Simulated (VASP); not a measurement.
Data:

```xyz
6
Lattice="4.4247 0.0000 0.0000 0.0000 4.4247 0.0000 0.0000 0.0000 7.2783" Properties=species:S:1:pos:R:3 pbc="T T T"
Ba     0.0000     2.2124     5.8698
Ba     2.2124     0.0000     1.4085
Br     2.2124     0.0000     4.7250
Br     0.0000     2.2124     2.5533
F      2.2124     2.2124     0.0000
F      0.0000     0.0000     7.2783
```

All values below come from LDA (Ceperley-Alder, Perdew-Zunger), VASP's LDA PAW potentials (set 64) (plane waves; VASP 6.6.1). Settings: 520 eV cut-off, 5×5×3 Γ-centred mesh, Gaussian smearing of 0.010 eV, potentials Ba_sv Br F.

**Question.** Give the electronic dielectric tensor ε∞ (DFPT, local fields included).

**Answer.** 
```
3.47  0.00  0.00
0.00  3.47  0.00
0.00  0.00  3.39
```

**Question.** Give the Born effective charges.

**Answer.** 
```
atom   Z*xx   Z*yy   Z*zz   mean
----  -----  -----  -----  -----
Ba1    2.70   2.70   2.73   2.71
Ba2    2.70   2.70   2.73   2.71
Br3   -1.26  -1.26  -1.11  -1.21
Br4   -1.26  -1.26  -1.11  -1.21
F5    -1.44  -1.44  -1.62  -1.50
F6    -1.44  -1.44  -1.62  -1.50
```

**Question.** And the static tensor with the ions free?

**Answer.** 
```
7.80  0.00  0.00
0.00  7.80  0.00
0.00  0.00  8.24
```

**Question.** Which frequencies do the optical Γ-point modes have (no LO-TO splitting)?

**Answer.** 76 (×2), 103 (×2), 105, 109, 116 (×2), 129, 221 (×3), 251 (×2), 275 cm⁻¹.

The structure comes from a computed database's BaBrF entry (P4/nmm); how it stands against other phases isn't given here. It was relaxed first, which changed the volume by -8 %.
